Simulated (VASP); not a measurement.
Calculation: PW91 GGA, VASP's PBE PAW potentials (set 64) (plane waves; VASP).

Input for VASP

KPOINTS:
```
K-points
0
gamma
 7 7 7
0 0 0
```

**INCAR**
```
PREC  =  Accurate
ALGO  =  Normal   ! blocked Davidson
LWAVE  =  .False.
EDIFF  =  1E-6
LMAXMIX  =  4
SIGMA  =  0.05   ! width (eV)
ENCUT  =  520   ! plane-wave cut-off (eV)
NSW  =  60   ! most ionic steps
GGA  =  91
LASPH  =  .True.   ! aspherical one-centre terms
ISIF  =  3
LREAL  =  .False.   ! projection in real space or not
LCHARG  =  .False.
NELM  =  100   ! most electronic steps
IBRION  =  2   ! conjugate gradients
ISMEAR  =  0
SYSTEM  =  PbS
EDIFFG  =  -0.01   ! ionic stop
```

**POSCAR**
```
PbS
1.0
  0.0000000000   3.0013472802   3.0013472802
  3.0013472802   0.0000000000   3.0013472802
  3.0013472802   3.0013472802   0.0000000000
Pb S
1 1
direct
  0.0000000000   0.0000000000   0.0000000000
  0.5000000000   0.5000000000   0.5000000000
```

POTCAR, in this order: Pb_d S (PBE.64 set). Program: vasp_std.

What VASP printed:

### OUTCAR
```
 ion  position               nearest neighbor table
   1  0.000  0.000  0.000-   2 3.00   2 3.00   2 3.00   2 3.00   2 3.00   2 3.00
   2  0.500  0.500  0.500-   1 3.00   1 3.00   1 3.00   1 3.00   1 3.00   1 3.00
  LATTYP: Found a face centered cubic cell.
 ALAT       =     6.0026945604
 Subroutine PRICEL returns:
 Original cell was already a primitive cell.
 Subroutine GETGRP returns: Found 48 space group operations
The static configuration has the point symmetry O_h .
The dynamic configuration has the point symmetry O_h .
 Subroutine INISYM returns: Found 48 space group operations
 Subroutine IBZKPT returns following result:
 Found     20 irreducible k-points:

 Following reciprocal coordinates:
            Coordinates               Weight
  0.000000  0.000000  0.000000      1.000000
  0.142857  0.000000  0.000000      8.000000
  0.285714  0.000000  0.000000      8.000000
  0.428571  0.000000  0.000000      8.000000
  0.142857  0.142857  0.000000      6.000000
  0.285714  0.142857  0.000000     24.000000
  0.428571  0.142857  0.000000     24.000000
 -0.428571  0.142857  0.000000     24.000000
 -0.285714  0.142857  0.000000     24.000000
 -0.142857  0.142857  0.000000     12.000000
  0.285714  0.285714  0.000000      6.000000
  0.428571  0.285714  0.000000     24.000000
 -0.428571  0.285714  0.000000     24.000000
 -0.285714  0.285714  0.000000     12.000000
  0.428571  0.428571  0.000000      6.000000
 -0.428571  0.428571  0.000000     12.000000
  0.428571  0.285714  0.142857     24.000000
 -0.428571  0.285714  0.142857     48.000000
 -0.428571  0.428571  0.142857     24.000000
 -0.285714  0.428571  0.142857     24.000000
   k-points           NKPTS =     20   k-points in BZ     NKDIM =     20   number of bands    NBANDS=     14
   number of dos      NEDOS =    301   number of ions     NIONS =      2
   total plane-waves  NPLWV =  32768
   dimension x,y,z NGX =    32 NGY =   32 NGZ =   32
   dimension x,y,z NGXF=    64 NGYF=   64 NGZF=   64
   ions per type =               1   1
   PREC   = accura    normal or accurate (medium, high low for compatibility)
   ISTART =      0    job   : 0-new  1-cont  2-samecut
   ICHARG =      2    charge: 1-file 2-atom 10-const
   ISPIN  =      1    spin polarized calculation?
   LNONCOLLINEAR =      F non collinear calculations
   LSORBIT =      F    spin-orbit coupling
   INIWAV =      1    electr: 0-lowe 1-rand  2-diag
   ENCUT  =  520.0 eV  38.22 Ry    6.18 a.u.   7.89  7.89  7.89*2*pi/ulx,y,z
   NELM   =    100;   NELMIN=  2; NELMDL= -5     # of ELM steps
   EDIFF  = 0.1E-05   stopping-criterion for ELM
   LREAL  =      F    real-space projection
   NLSPLINE    = F    spline interpolate recip. space projectors
   LMAXMIX     =    4 max onsite mixed and CHGCAR
   VOSKOWN=      0    Vosko Wilk Nusair interpolation
   EDIFFG = -.1E-01   stopping-criterion for IOM
   NSW    =     60    number of steps for IOM
   NBLOCK =      1;   KBLOCK =     60    inner block; outer block
   IBRION =      2    ionic relax: 0-MD 1-quasi-New 2-CG
   NFREE  =      1    steps in history (QN), initial steepest desc. (CG)
   ISIF   =      3    stress and relaxation
   ISYM   =      2    0-nonsym 1-usesym 2-fastsym
   TEIN   =    0.0    initial temperature
   TEBEG  =    0.0;   TEEND  =   0.0 temperature during run
   SMASS  =  -3.00    Nose mass-parameter (am)
   PSTRESS=    0.0 pullay stress
   NELECT =      20.0000    total number of electrons
   EFERMI =   0.00;   METHOD = LEGACY
   ISMEAR =     0;   SIGMA  =   0.05  broadening in eV -4-tet -1-fermi 0-gaus
   IALGO  =     38    algorithm
   LDIAG  =      T    sub-space diagonalisation (order eigenvalues)
   IMIX   =      4    mixing-type and parameters
     AMIX     =   0.40;   BMIX     =  1.00
     AMIX_MAG =   1.60;   BMIX_MAG =  1.00
...
```

### OSZICAR
```
       N       E                     dE             d eps       ncg     rms          rms(c)
DAV:   1     0.162235829003E+03    0.16224E+03   -0.99352E+03   568   0.147E+03
DAV:   2     0.487081575355E+01   -0.15737E+03   -0.15380E+03   614   0.358E+02
DAV:   3    -0.899795845383E+01   -0.13869E+02   -0.13734E+02   710   0.107E+02
DAV:   4    -0.938191863423E+01   -0.38396E+00   -0.38335E+00   652   0.213E+01
DAV:   5    -0.939562957683E+01   -0.13711E-01   -0.13711E-01   788   0.390E+00    0.435E+00
DAV:   6    -0.882921710181E+01    0.56641E+00   -0.18013E+00   820   0.117E+01    0.306E+00
DAV:   7    -0.883079178019E+01   -0.15747E-02   -0.16171E-01   592   0.248E+00    0.182E+00
DAV:   8    -0.883367414121E+01   -0.28824E-02   -0.16755E-02   632   0.145E+00    0.319E-01
DAV:   9    -0.883311878535E+01    0.55536E-03   -0.34442E-03   820   0.517E-01    0.968E-02
DAV:  10    -0.883330987267E+01   -0.19109E-03   -0.35604E-04   602   0.144E-01    0.673E-02
DAV:  11    -0.883331091092E+01   -0.10383E-05   -0.27287E-05   734   0.537E-02    0.657E-03
DAV:  12    -0.883331151893E+01   -0.60801E-06   -0.21562E-06   586   0.127E-02
   1 F= -.88333115E+01 E0= -.88333115E+01  d E =-.883331E+01
```

File OUTCAR:
```
------------------------ aborting loop because EDIFF is reached ----------------------------------------
  FORCE on cell =-STRESS in cart. coord.  units (eV):
  Direction    XX          YY          ZZ          XY          YZ          ZX
  --------------------------------------------------------------------------------------
  Total       -0.0042706     -0.0042706     -0.0042706      0.0000000      0.0000000      0.0000000
  in kB       -0.1265381     -0.1265381     -0.1265381      0.0000000      0.0000000      0.0000000
  external PRESSURE =      -0.1265381 kB  Pullay stress =       0.0000000 kB
  volume of cell :       54.07
      direct lattice vectors                 reciprocal lattice vectors
     0.000000000  3.001347280  3.001347280    -0.166591851  0.166591851  0.166591851
     3.001347280  0.000000000  3.001347280     0.166591851 -0.166591851  0.166591851
     3.001347280  3.001347280  0.000000000     0.166591851  0.166591851 -0.166591851
  FREE ENERGIE OF THE ION-ELECTRON SYSTEM (eV)
  ---------------------------------------------------
  free  energy   TOTEN  =        -8.8333115189 eV

  energy  without entropy=       -8.8333115189  energy(sigma->0) =       -8.83331152

 reached required accuracy - stopping structural energy minimisation
```
(Selected blocks of OUTCAR.)

The compound is PbS in the rock salt structure. It was relaxed first. The start is the result of an earlier pass.
